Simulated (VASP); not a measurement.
Method: PBEsol GGA, VASP's PBE PAW potentials (set 64) (plane waves; VASP).

VASP ran on this input.

### INCAR
```
LREAL = .FALSE.   # projection in real space or not
SIGMA = 0.05   # width (eV)
PREC = Accurate
IBRION = 2
NELM = 100   # most electronic steps
SYSTEM = Mg2Sn
ENCUT = 400
EDIFFG = -0.01   # ionic stop
ISIF = 3
LMAXMIX = 4   # l cut-off of mixed one-centre charges
ISMEAR = 0   # Gaussian
LCHARG = .FALSE.
ALGO = Normal
NSW = 60
GGA = PS   # PBEsol
LASPH = .TRUE.   # aspherical one-centre terms
EDIFF = 1E-6   # SCF stop (eV)
LWAVE = .FALSE.
```

File KPOINTS:
```
Automatic
0
Gamma
  6 6 6
0 0 0
```

**POSCAR**
```
Mg2Sn
1
    0.0000000000     3.3800000000     3.3800000000
    3.3800000000     0.0000000000     3.3800000000
    3.3800000000     3.3800000000     0.0000000000
Mg Sn
2 1
Direct
  0.2500000000   0.2500000000   0.2500000000
  0.7500000000   0.7500000000   0.7500000000
  0.0000000000   0.0000000000   0.0000000000
```

POTCAR, in this order: Mg Sn_d (PBE.64 set). Program: vasp_std.

The resulting files:

### OUTCAR
```
 ion  position               nearest neighbor table
   1  0.250  0.250  0.250-   3 2.93   3 2.93   3 2.93   3 2.93   2 3.38   2 3.38   2 3.38   2 3.38
                             2 3.38   2 3.38
   2  0.750  0.750  0.750-   3 2.93   3 2.93   3 2.93   3 2.93   1 3.38   1 3.38   1 3.38   1 3.38
                             1 3.38   1 3.38
   3  0.000  0.000  0.000-   1 2.93   2 2.93   2 2.93   2 2.93   2 2.93   1 2.93   1 2.93   1 2.93
  LATTYP: Found a face centered cubic cell.
 ALAT       =     6.7600000000
 Subroutine PRICEL returns:
 Original cell was already a primitive cell.
 Subroutine GETGRP returns: Found 48 space group operations
The static configuration has the point symmetry O_h .
The dynamic configuration has the point symmetry O_h .
 Subroutine INISYM returns: Found 48 space group operations
 Subroutine IBZKPT returns following result:
 Found     16 irreducible k-points:

 Following reciprocal coordinates:
            Coordinates               Weight
  0.000000  0.000000  0.000000      1.000000
  0.166667  0.000000  0.000000      8.000000
  0.333333  0.000000  0.000000      8.000000
  0.500000  0.000000  0.000000      4.000000
  0.166667  0.166667  0.000000      6.000000
  0.333333  0.166667  0.000000     24.000000
...
```

**OSZICAR**
```
       N       E                     dE             d eps       ncg     rms          rms(c)
DAV:   1     0.822690186116E+02    0.82269E+02   -0.76097E+03   416   0.118E+03
DAV:   2    -0.245489902334E+01   -0.84724E+02   -0.82378E+02   421   0.281E+02
DAV:   3    -0.851173559019E+01   -0.60568E+01   -0.60343E+01   546   0.807E+01
DAV:   4    -0.864902691064E+01   -0.13729E+00   -0.13727E+00   489   0.131E+01
DAV:   5    -0.865462172127E+01   -0.55948E-02   -0.55947E-02   576   0.246E+00    0.334E+00
DAV:   6    -0.838384173335E+01    0.27078E+00   -0.27562E-01   501   0.224E+00    0.184E+00
DAV:   7    -0.830537751249E+01    0.78464E-01   -0.23605E-01   476   0.336E+00    0.435E-01
DAV:   8    -0.830503478609E+01    0.34273E-03   -0.18008E-02   506   0.165E+00    0.174E-01
DAV:   9    -0.830495620814E+01    0.78578E-04   -0.24456E-03   526   0.523E-01    0.545E-02
DAV:  10    -0.830485927132E+01    0.96937E-04   -0.24531E-04   474   0.927E-02    0.189E-02
DAV:  11    -0.830485644808E+01    0.28232E-05   -0.42400E-05   542   0.611E-02    0.871E-03
DAV:  12    -0.830485646806E+01   -0.19974E-07   -0.62578E-06   451   0.160E-02
   1 F= -.83048565E+01 E0= -.83047809E+01  d E =-.830486E+01
       N       E                     dE             d eps       ncg     rms          rms(c)
DAV:   1    -0.831395929845E+01   -0.91029E-02   -0.17108E-01   511   0.688E+00    0.472E-01
DAV:   2    -0.830707571756E+01    0.68836E-02   -0.13225E-02   511   0.192E+00    0.208E-01
DAV:   3    -0.830572894157E+01    0.13468E-02   -0.34735E-03   506   0.943E-01    0.415E-02
DAV:   4    -0.830563953128E+01    0.89410E-04   -0.15271E-04   480   0.116E-01    0.117E-02
DAV:   5    -0.830563227076E+01    0.72605E-05   -0.88175E-06   574   0.249E-02    0.439E-03
DAV:   6    -0.830563085781E+01    0.14129E-05   -0.31199E-06   391   0.286E-02    0.145E-03
DAV:   7    -0.830563110182E+01   -0.24401E-06   -0.11863E-07   238   0.377E-03
   2 F= -.83056311E+01 E0= -.83055327E+01  d E =-.774634E-03
       N       E                     dE             d eps       ncg     rms          rms(c)
DAV:   1    -0.830583710863E+01   -0.20625E-03   -0.37567E-03   516   0.103E+00    0.697E-02
DAV:   2    -0.830568469326E+01    0.15242E-03   -0.28889E-04   496   0.284E-01    0.308E-02
DAV:   3    -0.830565596736E+01    0.28726E-04   -0.77246E-05   511   0.141E-01    0.609E-03
DAV:   4    -0.830565496174E+01    0.10056E-05   -0.33830E-06   409   0.175E-02    0.176E-03
DAV:   5    -0.830565501713E+01   -0.55393E-07   -0.15660E-07   238   0.403E-03
   3 F= -.83056550E+01 E0= -.83055527E+01  d E =-.798549E-03
```

OUTCAR:
```
------------------------ aborting loop because EDIFF is reached ----------------------------------------
  FORCE on cell =-STRESS in cart. coord.  units (eV):
  Direction    XX          YY          ZZ          XY          YZ          ZX
  --------------------------------------------------------------------------------------
  Total       -0.0032124     -0.0032124     -0.0032124      0.0000000      0.0000000      0.0000000
  in kB       -0.0671863     -0.0671863     -0.0671863      0.0000000      0.0000000      0.0000000
  external PRESSURE =      -0.0671863 kB  Pullay stress =       0.0000000 kB
  volume of cell :       76.60
      direct lattice vectors                 reciprocal lattice vectors
     0.000000000  3.370870985  3.370870985    -0.148329616  0.148329616  0.148329616
     3.370870985 -0.000000000  3.370870985     0.148329616 -0.148329616  0.148329616
     3.370870985  3.370870985 -0.000000000     0.148329616  0.148329616 -0.148329616
  FREE ENERGIE OF THE ION-ELECTRON SYSTEM (eV)
  ---------------------------------------------------
  free  energy   TOTEN  =        -8.3056550171 eV

  energy  without entropy=       -8.3054503704  energy(sigma->0) =       -8.30555269

 reached required accuracy - stopping structural energy minimisation
```
(Selected blocks of OUTCAR.)

CONTCAR:
```
Mg2Sn
   1.00000000000000
     0.0000000000000000    3.3708709846778229    3.3708709846778229
     3.3708709846778229   -0.0000000000000000    3.3708709846778229
     3.3708709846778229    3.3708709846778229   -0.0000000000000000
  Mg              Sn
     2     1
Direct
     0.2500000000000000    0.2500000000000000    0.2500000000000000
     0.7500000000000000    0.7500000000000000    0.7500000000000000
     0.0000000000000000    0.0000000000000000    0.0000000000000000
```

The compound is Mg2Sn in the antifluorite structure. This run relaxes it. Symmetry was kept, so distortions that lower it aren't found.
